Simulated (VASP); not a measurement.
# TiSiPb with PBE + D4: from relaxation to properties, part 3 of 6

Aim: relax TiSiPb, then compute properties on the relaxed cell. The cell is invented: it takes the structure of a Materials Project entry for SrSiGe (space group 187 there), with some of its atoms replaced by other elements, volume scaled by an estimate. It may not be a known or stable phase.

VASP 6.6.1; PBE with D4; plane waves and PAW (Pb_d, Ti_sv, Si); invented cell.

So far. Step 3 (Full relaxation (PBE + D4)): It ends with forces that vanish by symmetry and a pressure of 0.06 GPa. Step 4 (Density, ELF and potential (PBE + D4)): In this run the pressure is 0.03 GPa, small enough to go on.

### Step 5. Band structure (PBE + D4)

The mesh alone shows little of the dispersion and can miss band extrema, so KPOINTS_OPT adds a path through the symmetry points after the self-consistent cycle.

File INCAR:

```
SYSTEM = TiSiPb
PREC = Accurate
ENCUT = 400
EDIFF = 1E-06
NELM = 100
ISMEAR = 1
SIGMA = 0.2
LREAL = .FALSE.
ALGO = Normal
GGA = PE
IVDW = 13
NBANDS = 28
LORBIT = 11
LWAVE = .FALSE.
LCHARG = .FALSE.
```

File POSCAR:

```
TiSiPb
1.0
    4.2836948574      0.0000000000      0.0000000000
   -2.1418474288      3.7097880636      0.0000000000
    0.0000000000      0.0000000000      3.9404015496
Pb Ti Si
1 1 1
Direct
    0.6666666700      0.3333333300      0.0000000000
    0.0000000000      0.0000000000      0.5000000000
    0.3333333300      0.6666666700      0.5000000000
```

File KPOINTS:

```
Automatic mesh
0
Gamma
6 6 6
0 0 0
```

File KPOINTS_OPT:

```
Line mode
16
Line-mode
Reciprocal
  0.00000000   0.00000000   0.00000000 GAMMA
  0.50000000   0.00000000   0.00000000 M

  0.50000000   0.00000000   0.00000000 M
  0.33333333   0.33333333   0.00000000 K

  0.33333333   0.33333333   0.00000000 K
  0.00000000   0.00000000   0.00000000 GAMMA

  0.00000000   0.00000000   0.00000000 GAMMA
  0.00000000   0.00000000   0.50000000 A

  0.00000000   0.00000000   0.50000000 A
  0.50000000   0.00000000   0.50000000 L

  0.50000000   0.00000000   0.50000000 L
  0.33333333   0.33333333   0.50000000 H

  0.33333333   0.33333333   0.50000000 H
  0.00000000   0.00000000   0.50000000 A

  0.50000000   0.00000000   0.50000000 L
  0.50000000   0.00000000   0.00000000 M

  0.33333333   0.33333333   0.00000000 K
  0.33333333   0.33333333   0.50000000 H
```

PAW data sets: Pb_d, Ti_sv and Si (PBE family, release 64).

The run is started by

```bash
> mpirun -np 1 vasp_std
```

What it wrote:

```text
[... set-up lines as in an earlier step ...]
 entering main loop
       N       E                     dE             d eps       ncg     rms          rms(c)
DAV:   1     0.300389043586E+03    0.30039E+03   -0.12209E+04  1576   0.104E+03
DAV:   2     0.963120605115E+01   -0.29076E+03   -0.27625E+03  1588   0.332E+02
DAV:   3    -0.160431982685E+02   -0.25674E+02   -0.24987E+02  2356   0.103E+02
DAV:   4    -0.180854799054E+02   -0.20423E+01   -0.19944E+01  2276   0.204E+01
DAV:   5    -0.181636405129E+02   -0.78161E-01   -0.78144E-01  2060   0.384E+00    0.102E+01
DAV:   6    -0.171344889697E+02    0.10292E+01   -0.53519E+00  1784   0.223E+01    0.791E+00
DAV:   7    -0.161779963867E+02    0.95649E+00   -0.25346E+00  1752   0.156E+01    0.331E+00
DAV:   8    -0.161040091371E+02    0.73987E-01   -0.22118E-01  1852   0.411E+00    0.110E+00
DAV:   9    -0.160979686479E+02    0.60405E-02   -0.45592E-02  2056   0.145E+00    0.252E-01
DAV:  10    -0.160984126933E+02   -0.44405E-03   -0.28627E-03  2164   0.351E-01    0.169E-01
DAV:  11    -0.160985632115E+02   -0.15052E-03   -0.44820E-04  1908   0.144E-01    0.576E-02
DAV:  12    -0.160985476868E+02    0.15525E-04   -0.72063E-05  1956   0.619E-02    0.104E-02
DAV:  13    -0.160985454348E+02    0.22520E-05   -0.61230E-06  1848   0.203E-02    0.537E-03
DAV:  14    -0.160985452175E+02    0.21725E-06   -0.53533E-07  1096   0.622E-03
   1 F= -.17153434E+02 E0= -.17152412E+02  d E =-.306562E-02
 Start KPOINTS_OPT (optional k-point list driver)
k-point batch [1-28\144]
       N       E                     dE             ncg
DAV:   1     0.969188804886E+03   -0.12618E+05     1576
DAV:   2    -0.720747114743E+04   -0.81767E+04     1588
DAV:   3    -0.795354409656E+04   -0.74607E+03     2348
DAV:   4    -0.802115929427E+04   -0.67615E+02     2228
DAV:   5    -0.802388222606E+04   -0.27229E+01     2064
DAV:   6    -0.802394423550E+04   -0.62009E-01     2208
DAV:   7    -0.802394546198E+04   -0.12265E-02     2028
DAV:   8    -0.802394547873E+04   -0.16748E-04     2132
DAV:   9    -0.802394547895E+04   -0.21648E-06     1232
[...]
k-point batch [141-144\144]
       N       E                     dE             ncg
DAV:   1     0.197788695941E+05   -0.39550E+04      224
DAV:   2     0.186160765334E+05   -0.11628E+04      224
DAV:   3     0.185066770342E+05   -0.10940E+03      356
DAV:   4     0.184982695736E+05   -0.84075E+01      304
DAV:   5     0.184979621757E+05   -0.30740E+00      304
DAV:   6     0.184979585682E+05   -0.36075E-02      328
DAV:   7     0.184979584348E+05   -0.13339E-03      304
DAV:   8     0.184979584316E+05   -0.31476E-05      320
DAV:   9     0.184979584316E+05   -0.50175E-07      200
```

Run time: 1.7 min. Hardware: 1 MPI rank of AMD EPYC 7R43, shared host; peak memory 0.15 GiB.

From OUTCAR (step 5):

```text
   k-points           NKPTS =     28   k-points in BZ     NKDIM =     28   number of bands    NBANDS=     28

   NELECT =      30.0000    total number of electrons

 E-fermi :   7.8666

 k-point     1 :       0.0000    0.0000    0.0000
  band No.  band energies     occupation
    ...
     10      -3.3157      2.00000
     11       3.7113      2.00000
     12       5.3542      2.00000
     13       5.3542      2.00000
     14       6.8191      2.00000
     15       8.4097     -0.00084
     16       8.9128     -0.00000
     17       8.9128     -0.00000
     18      10.0016     -0.00000
     19      10.0016     -0.00000
    ...

  DFT-D4 for vdW energy calculation

  Edisp (eV):   -1.05489

  Total       0.00557     0.00557     0.01610    -0.00000    -0.00000    -0.00000
  in kB       0.14253     0.14253     0.41191    -0.00000    -0.00000    -0.00000
  external pressure =        0.23 kB  Pullay stress =        0.00 kB

 POSITION                                       TOTAL-FORCE (eV/Angst)
 -----------------------------------------------------------------------------------
      2.14185      1.23660      0.00000         0.000000     -0.000000      0.000000
      0.00000      0.00000      1.97020        -0.000000      0.000000      0.000000
     -0.00000      2.47319      1.97020        -0.000000     -0.000000      0.000000
 -----------------------------------------------------------------------------------
    total drift:                               -0.000018      0.000010     -0.000000

  FREE ENERGIE OF THE ION-ELECTRON SYSTEM (eV)
  ---------------------------------------------------
  free  energy   TOTEN  =       -17.1534342566 eV

  energy  without entropy=      -17.1503686366  energy(sigma->0) =      -17.15241238

[... 8 parts as in an earlier step ...]

[... 8 further parts left out ...]
```

Spin-orbit coupling is off here; with elements this heavy it splits and shifts levels by tenths of an eV or more.

Numbers from this step:

```
bands    : 28
pressure : 0.02323 GPa
```

Electronic bands along the path, in eV, zero at the Fermi level; # counts the bands kept:

| point | #3 | #4 | #5 | #6 | #7 | #8 | #9 | #10 |
| --- | --- | --- | --- | --- | --- | --- | --- | --- |
| Γ | -2.51 | -2.51 | -1.05 | 0.54 | 1.05 | 1.05 | 2.14 | 2.14 |
| 0.53 of the way | -2.33 | -1.67 | -1.09 | -0.55 | 0.99 | 1.02 | 1.77 | 1.94 |
| M | -2.16 | -2.01 | -1.02 | -0.41 | 0.47 | 0.95 | 1.76 | 2.56 |
| 0.47 of the way | -3.63 | -0.86 | -0.78 | -0.25 | 0.46 | 0.47 | 1.86 | 3.13 |
| K | -4.45 | -0.33 | -0.32 | -0.31 | -0.06 | 0.44 | 2.16 | 3.63 |
| 0.53 of the way | -2.74 | -1.43 | -1.07 | -0.43 | 0.87 | 1.03 | 1.85 | 2.07 |
| Γ | -2.51 | -2.51 | -1.05 | 0.54 | 1.05 | 1.05 | 2.14 | 2.14 |
| 0.53 of the way | -2.14 | -2.14 | -0.07 | 0.49 | 0.49 | 1.13 | 2.80 | 2.80 |
| A | -1.76 | -1.76 | 0.18 | 0.18 | 1.43 | 1.69 | 1.95 | 2.91 |
| 0.47 of the way | -2.99 | -1.80 | -1.38 | -0.52 | 0.98 | 1.32 | 2.20 | 2.99 |
| L | -4.38 | -3.83 | -1.12 | -0.66 | 0.01 | 1.61 | 1.67 | 1.96 |
| 0.53 of the way | -4.17 | -3.88 | -1.49 | -1.49 | 0.08 | 1.54 | 1.71 | 1.96 |
| H | -3.97 | -3.95 | -2.12 | -1.75 | 0.14 | 1.53 | 1.70 | 1.97 |
| 0.53 of the way | -3.19 | -2.18 | -1.34 | -0.77 | 1.02 | 1.05 | 2.07 | 2.55 |
| A | -1.76 | -1.76 | 0.18 | 0.18 | 1.43 | 1.69 | 1.95 | 2.91 |
| jump to L | -4.38 | -3.83 | -1.12 | -0.66 | 0.01 | 1.61 | 1.67 | 1.96 |
| 0.47 of the way | -3.55 | -2.12 | -1.76 | -0.41 | -0.01 | 0.94 | 1.28 | 2.39 |
| M | -2.16 | -2.01 | -1.02 | -0.41 | 0.47 | 0.95 | 1.76 | 2.56 |
| jump to K | -4.45 | -0.33 | -0.32 | -0.31 | -0.06 | 0.44 | 2.16 | 3.63 |
| 0.53 of the way | -3.67 | -2.62 | -2.46 | -0.48 | 0.05 | 1.46 | 1.69 | 2.68 |
| H | -3.97 | -3.95 | -2.12 | -1.75 | 0.14 | 1.53 | 1.70 | 1.97 |

Of the projections kept (Pb, Ti, Si), the largest for each band there; the rest of the weight can lie on other orbitals:

| point | #3 | #4 | #5 | #6 | #7 | #8 | #9 | #10 |
| --- | --- | --- | --- | --- | --- | --- | --- | --- |
| Γ | Ti 0.57 | Ti 0.57 | Pb 0.47 | Ti 0.79 | Ti 1.00 | Ti 1.00 | Pb 0.60 | Pb 0.60 |
| M | Si 0.42 | Ti 0.44 | Ti 0.63 | Ti 0.76 | Ti 0.90 | Ti 0.98 | Ti 0.79 | Si 0.45 |
| K | Pb 0.39 | Ti 0.70 | Ti 0.87 | Ti 0.76 | Ti 0.81 | Ti 0.74 | Ti 0.37 | Ti 0.68 |
| Γ | Ti 0.57 | Ti 0.57 | Pb 0.47 | Ti 0.79 | Ti 1.00 | Ti 1.00 | Pb 0.60 | Pb 0.60 |
| A | Ti 0.66 | Ti 0.66 | Ti 0.85 | Ti 0.85 | Ti 0.62 | Si 0.51 | Ti 0.62 | Pb 0.81 |
| L | Pb 0.39 | Pb 0.57 | Ti 0.67 | Ti 0.57 | Ti 0.84 | Ti 0.86 | Ti 0.70 | Ti 0.99 |

There is no gap at this level.

### Step 6. Density of states (PBE + D4)

A density of states needs more k-points than a total energy; ISMEAR = -5 takes tetrahedra, and LORBIT projects the states on the PAW spheres. The mesh is finer than in the run before.

Edit INCAR of step 5 so:

```diff
@@ -5,3 +5,3 @@
 NELM = 100
-ISMEAR = 1
+ISMEAR = -5
 SIGMA = 0.2
@@ -15 +15,2 @@
 LCHARG = .FALSE.
+NEDOS = 2001
```

POSCAR is that of step 5.

File KPOINTS:

```
Automatic mesh
0
Gamma
9 9 8
0 0 0
```

The run is started by

```bash
> mpirun -np 1 vasp_std
```

What it wrote:

```text
[... set-up lines as in an earlier step ...]
 entering main loop
       N       E                     dE             d eps       ncg     rms          rms(c)
DAV:   1     0.303408392941E+03    0.30341E+03   -0.12238E+04  3360   0.104E+03
DAV:   2     0.101408429669E+02   -0.29327E+03   -0.27925E+03  3412   0.333E+02
DAV:   3    -0.159897982310E+02   -0.26131E+02   -0.25439E+02  5120   0.104E+02
DAV:   4    -0.180879934382E+02   -0.20982E+01   -0.20382E+01  4848   0.208E+01
DAV:   5    -0.181738070468E+02   -0.85814E-01   -0.85825E-01  4416   0.402E+00    0.102E+01
DAV:   6    -0.171555414453E+02    0.10183E+01   -0.60220E+00  3788   0.224E+01    0.798E+00
DAV:   7    -0.161808116726E+02    0.97473E+00   -0.27645E+00  3728   0.158E+01    0.335E+00
DAV:   8    -0.160998839348E+02    0.80928E-01   -0.27106E-01  3876   0.409E+00    0.111E+00
DAV:   9    -0.160942775451E+02    0.56064E-02   -0.45859E-02  4464   0.134E+00    0.261E-01
DAV:  10    -0.160948416398E+02   -0.56409E-03   -0.27050E-03  4544   0.323E-01    0.186E-01
DAV:  11    -0.160949980912E+02   -0.15645E-03   -0.49035E-04  3996   0.171E-01    0.514E-02
DAV:  12    -0.160950149846E+02   -0.16893E-04   -0.56363E-05  4412   0.433E-02    0.101E-02
DAV:  13    -0.160950077724E+02    0.72122E-05   -0.61435E-06  4644   0.199E-02    0.661E-03
DAV:  14    -0.160950068832E+02    0.88920E-06   -0.65851E-07  2636   0.595E-03
   1 F= -.17149896E+02 E0= -.17149896E+02  d E =0.000000E+00
 -----------------------------------------------------------------------------
|                                                                             |
|           W    W    AA    RRRRR   N    N  II  N    N   GGGG   !!!           |
|           W    W   A  A   R    R  NN   N  II  NN   N  G    G  !!!           |
|           W    W  A    A  R    R  N N  N  II  N N  N  G       !!!           |
|           W WW W  AAAAAA  RRRRR   N  N N  II  N  N N  G  GGG   !            |
|           WW  WW  A    A  R   R   N   NN  II  N   NN  G    G                |
|           W    W  A    A  R    R  N    N  II  N    N   GGGG   !!!           |
|                                                                             |
|     Tetrahedron method does not include variations of the Fermi             |
|     occupations, so forces and stress will be inaccurate. We suggest        |
|     using a different smearing scheme ISMEAR = 1 or 2 for metals in         |
|     relaxations.                                                            |
|                                                                             |
 -----------------------------------------------------------------------------
```

Run time: 56 s. Hardware: 1 MPI rank; peak memory 0.18 GiB.

OUTCAR, selected parts (step 6):

```text
   k-points           NKPTS =     60   k-points in BZ     NKDIM =     60   number of bands    NBANDS=     28

   NELECT =      30.0000    total number of electrons

 E-fermi :   7.8763

 k-point     1 :       0.0000    0.0000    0.0000
  band No.  band energies     occupation
    ...
     10      -3.3152      2.00000
     11       3.7054      2.00000
     12       5.3390      2.00000
     13       5.3390      2.00000
     14       6.8152      2.00000
     15       8.4022      0.00000
     16       8.8916      0.00000
     17       8.8916      0.00000
     18      10.0019      0.00000
     19      10.0019      0.00000
    ...

  DFT-D4 for vdW energy calculation

  Edisp (eV):   -1.05489

  Total       0.21357     0.21357    -0.23242    -0.00000    -0.00000     0.00000
  in kB       5.46446     5.46446    -5.94658    -0.00000    -0.00000     0.00000
  external pressure =        1.66 kB  Pullay stress =        0.00 kB

 POSITION                                       TOTAL-FORCE (eV/Angst)
 -----------------------------------------------------------------------------------
      2.14185      1.23660      0.00000         0.000000     -0.000000      0.000000
      0.00000      0.00000      1.97020         0.000000      0.000000      0.000000
     -0.00000      2.47319      1.97020        -0.000000      0.000000      0.000000
 -----------------------------------------------------------------------------------
    total drift:                               -0.000018      0.000010     -0.000000

  FREE ENERGIE OF THE ION-ELECTRON SYSTEM (eV)
  ---------------------------------------------------
  free  energy   TOTEN  =       -17.1498959222 eV

  energy  without entropy=      -17.1498959222  energy(sigma->0) =      -17.14989592

[... 6 parts as in an earlier step ...]

[... 10 further parts left out ...]
```

The DOS at the Fermi level is high for the number of transition-metal atoms. It is one value on this mesh and may be a narrow spike; if it stands, a magnetic instability is possible, which a run without spin can't show. With tetrahedra the forces and stress of a metal are not exact derivatives of the energy.

This step gave:

| Property | Result |
| --- | --- |
| irreducible k-points | 60 |
| Fermi energy | 7.876 eV |
| pressure | 0.1661 GPa |
| DOS at the Fermi level | 4.393 states/eV/cell |

The density of states has structure finer than the step of the table below, so its rows give means over 1 eV, whole bins alone (the curve runs from -12.0 to 4.02 eV). Peaks (eV: height): total -0.3: 6.29, 0.0: 5.04, 1.3: 6.75, 1.7: 4.78; Ti d -0.3: 2.76, 0.0: 2.73, 1.3: 4.31, 1.7: 2.90; Si p -2.5: 0.287, -2.2: 0.309, -0.3: 0.640, 0.0: 0.332; Pb p -3.6: 0.229, -2.5: 0.237, -2.2: 0.253, -1.1: 0.271; Pb s -9.1: 0.559, -6.9: 0.349, 1.3: 0.243, 1.7: 0.176.

States under -12.0 eV and over 4.0 eV are left out. Table of density of states by energy, zero at the Fermi level; means over each step; 7 of 8 lines; values in states/eV/cell:

| energy (eV) | total | Ti d | Si p | Pb p | Pb s | Ti p | Ti s |
| --- | --- | --- | --- | --- | --- | --- | --- |
| -11 | 0.150 | 2.4e-4 | 4.7e-4 | 6.5e-4 | 0.0502 | 5.7e-4 | 0.00490 |
| -10 | 0.544 | 0.00162 | 0.00435 | 0.00473 | 0.202 | 0.00527 | 0.0122 |
| -9 | 0.956 | 0.00641 | 0.0118 | 0.00737 | 0.450 | 0.0127 | 0.00816 |
| -8 | 0.524 | 0.0107 | 0.00432 | 0.00953 | 0.218 | 0.00489 | 0.00560 |
| -7 | 1.38 | 0.0529 | 0.00951 | 0.0385 | 0.159 | 0.0248 | 0.0194 |
| -6 | 0.352 | 0.0190 | 0.00482 | 0.00966 | 0.0786 | 0.00352 | 0.00381 |
| -5 | 0.0954 | 0.00683 | 0.00150 | 0.00207 | 0.0245 | 5.2e-4 | 8.5e-4 |
| -4 | 0.938 | 0.0622 | 0.0996 | 0.132 | 0.00966 | 0.0162 | 0.0373 |
| -3 | 1.53 | 0.173 | 0.177 | 0.191 | 0.0293 | 0.0278 | 0.0385 |
| -2 | 1.96 | 0.374 | 0.242 | 0.207 | 0.0283 | 0.0435 | 0.0246 |
| -1 | 1.95 | 0.591 | 0.170 | 0.198 | 0.0258 | 0.0320 | 0.0176 |
| 0 | 3.03 | 1.45 | 0.219 | 0.147 | 0.0539 | 0.0343 | 0.0492 |
| 1 | 2.76 | 1.67 | 0.0790 | 0.0997 | 0.0861 | 0.0299 | 0.0157 |
| 2 | 3.25 | 1.78 | 0.133 | 0.114 | 0.0783 | 0.0800 | 0.0428 |
| 3 | 1.36 | 0.585 | 0.0922 | 0.109 | 0.00861 | 0.0357 | 0.00929 |

The finer mesh and the other smearing move the Fermi level by +0.01 eV from the 6×6×6 run, a small shift, which tests the Fermi level alone. Of the states within 0.3 eV of the Fermi level, the largest shares in the PAW spheres are Ti d 50 % and Si p 7 %. The rest lies in smaller channels or between the spheres.

### Step 7. Volume scan with PBE + D4

An equation of state needs energies on both sides of the minimum, all on one mesh and cutoff.

File INCAR:

```
SYSTEM = TiSiPb
PREC = Accurate
ENCUT = 400
EDIFF = 1E-06
NELM = 100
ISMEAR = 1
SIGMA = 0.2
LREAL = .FALSE.
ALGO = Normal
GGA = PE
IVDW = 13
NBANDS = 21
LORBIT = 11
LWAVE = .FALSE.
LCHARG = .FALSE.
ISIF = 2
```

File POSCAR:

```
TiSiPb
1.0
    4.1962479763      0.0000000000      0.0000000000
   -2.0981239882      3.6340568534      0.0000000000
    0.0000000000      0.0000000000      3.8599626207
Pb Ti Si
1 1 1
Direct
    0.6666666700      0.3333333300      0.0000000000
    0.0000000000      0.0000000000      0.5000000000
    0.3333333300      0.6666666700      0.5000000000
```

File KPOINTS:

```
Automatic mesh
0
Gamma
6 6 6
0 0 0
```

The run is started by

```bash
> mpirun -np 1 vasp_std
```

What it wrote:

```text
[... set-up lines as in an earlier step ...]
 entering main loop
       N       E                     dE             d eps       ncg     rms          rms(c)
DAV:   1     0.283917189681E+03    0.28392E+03   -0.13346E+04  1184   0.143E+03
DAV:   2     0.770460393832E+01   -0.27621E+03   -0.26933E+03  1211   0.409E+02
DAV:   3    -0.162227664057E+02   -0.23927E+02   -0.23364E+02  2107   0.123E+02
DAV:   4    -0.177241164152E+02   -0.15014E+01   -0.14760E+01  1566   0.214E+01
DAV:   5    -0.178423580642E+02   -0.11824E+00   -0.11820E+00  1751   0.561E+00    0.106E+01
DAV:   6    -0.167405994585E+02    0.11018E+01   -0.14357E+01  1504   0.290E+01    0.702E+00
DAV:   7    -0.160205764061E+02    0.72002E+00   -0.48223E+00  1513   0.191E+01    0.352E+00
DAV:   8    -0.159695041272E+02    0.51072E-01   -0.35337E-01  1390   0.528E+00    0.989E-01
DAV:   9    -0.159688760654E+02    0.62806E-03   -0.39645E-02  1693   0.137E+00    0.345E-01
DAV:  10    -0.159688292759E+02    0.46789E-04   -0.28440E-03  1694   0.462E-01    0.156E-01
DAV:  11    -0.159690125504E+02   -0.18327E-03   -0.42292E-04  1521   0.152E-01    0.734E-02
DAV:  12    -0.159689427256E+02    0.69825E-04   -0.23700E-04  1571   0.138E-01    0.614E-03
DAV:  13    -0.159689428974E+02   -0.17184E-06   -0.11819E-05  1415   0.283E-02    0.532E-03
DAV:  14    -0.159689426061E+02    0.29131E-06   -0.45991E-07   993   0.697E-03
   1 F= -.17089320E+02 E0= -.17088445E+02  d E =-.262633E-02
```

Run time: 21 s. Hardware: 1 MPI rank; peak memory 0.13 GiB.

OUTCAR, selected parts (step 7):

```text
   ENCUT  =  400.0 eV  29.40 Ry    5.42 a.u.   6.84  6.84  6.29*2*pi/ulx,y,z

   NELECT =      30.0000    total number of electrons

 E-fermi :   8.6012

 k-point     1 :       0.0000    0.0000    0.0000
  band No.  band energies     occupation
    ...
     10      -2.9973      2.00000
     11       4.5972      2.00000
     12       5.8958      2.00000
     13       5.8958      2.00000
     14       7.4576      2.00000
     15       9.2229     -0.00010
     16       9.7052     -0.00000
     17       9.7052     -0.00000
     18      10.8711     -0.00000
     19      10.8711     -0.00000
    ...

  DFT-D4 for vdW energy calculation

  Edisp (eV):   -1.12038

  Total       2.22265     2.22265     1.25557    -0.00000     0.00000     0.00000
  in kB      60.49863    60.49861    34.17555    -0.00000     0.00000     0.00000
  external pressure =       51.72 kB  Pullay stress =        0.00 kB

 POSITION                                       TOTAL-FORCE (eV/Angst)
 -----------------------------------------------------------------------------------
      2.09812      1.21135      0.00000        -0.000000      0.000000      0.000000
      0.00000      0.00000      1.92998         0.000000      0.000000      0.000000
     -0.00000      2.42270      1.92998         0.000000     -0.000000      0.000000
 -----------------------------------------------------------------------------------
    total drift:                               -0.000019      0.000010      0.000000

  FREE ENERGIE OF THE ION-ELECTRON SYSTEM (eV)
  ---------------------------------------------------
  free  energy   TOTEN  =       -17.0893200485 eV

  energy  without entropy=      -17.0866937227  energy(sigma->0) =      -17.08844461

[... 4 parts as in an earlier step ...]

[... 12 further parts left out ...]
```

The scan keeps the cell's shape and the fractional positions fixed.

This step gave:

* bands: 21
* irreducible k-points: 28
* free energy (TOTEN): -17.09 eV
* energy at zero smearing: -17.09 eV
* Fermi energy: 8.601 eV
* pressure: 5.172 GPa

The pressure here is 5.17 GPa.

(Part 3 of 6 ends here.)

[Lines on the potential files, build, host, timing and source positions are cut from VASP's logs without a mark.]

[Logs are printed without paths, hosts, clocks, repeated set-up lines and the standing remarks that a program may print on its own settings, such as how far it seeks lower states.]

[Hosts, paths, dates, database ids (printed as entryN), source tags and the programs' standing remarks are cut or masked in the printed files.]

[A measured line is paired with the nearest computed mode of its activity, which favours agreement.]

[In band tables of VASP the shares of atoms and orbitals are scaled to a sum of 1 inside the atoms' spheres.]
